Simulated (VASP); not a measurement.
Input:

```
TiS2
1.0
    3.42684     0.00000     0.00000
   -1.71342     2.96773     0.00000
    0.00000     0.00000     5.92037
Ti S
1 2
Direct
  0.00000   0.00000   0.00000
  0.33333   0.66667   0.25000
  0.66667   0.33333   0.75000
```

The numbers are results of r2SCAN meta-GGA, VASP's PBE PAW potentials (set 64) (plane waves; VASP 6.6.1), not measurements. Numerical set-up: PREC = Normal, EDIFF = 1E-5, 400 eV cut-off, 14×14×7 Γ-centred mesh, first-order Methfessel-Paxton smearing of 0.10 eV, potentials Ti_sv S.

Q: The ions are relaxed. Which structure does the run end with?

A: 
```
TiS2
1.0
    3.42684     0.00000     0.00000
   -1.71342     2.96773     0.00000
    0.00000     0.00000     5.92037
Ti S
1 2
Direct
  0.00000   0.00000   0.00000
  0.33333   0.66667   0.23692
  0.66667   0.33333   0.76308
```
Space group P-3m1 (164), at a tolerance of 0.03 Å.

Q: How much energy does the relaxation gain?

A: The energy (σ→0) changes by -26.7 meV/atom, in 3 ionic steps.

| step | E(σ→0) (eV) | max force (eV/Å) | pressure (GPa) | volume (Å³) |
|---|---|---|---|---|
| 1 | -33.4026 | 1.002 | -4.60 | 60.21 |
| 2 | -33.4707 | 0.396 | -1.89 | 60.21 |
| 3 | -33.4827 | 0.009 | -0.16 | 60.21 |

The compound is TiS2 in the 1T layered structure. This run relaxes the ions in a fixed cell. Symmetry was kept, so distortions that lower it aren't found.
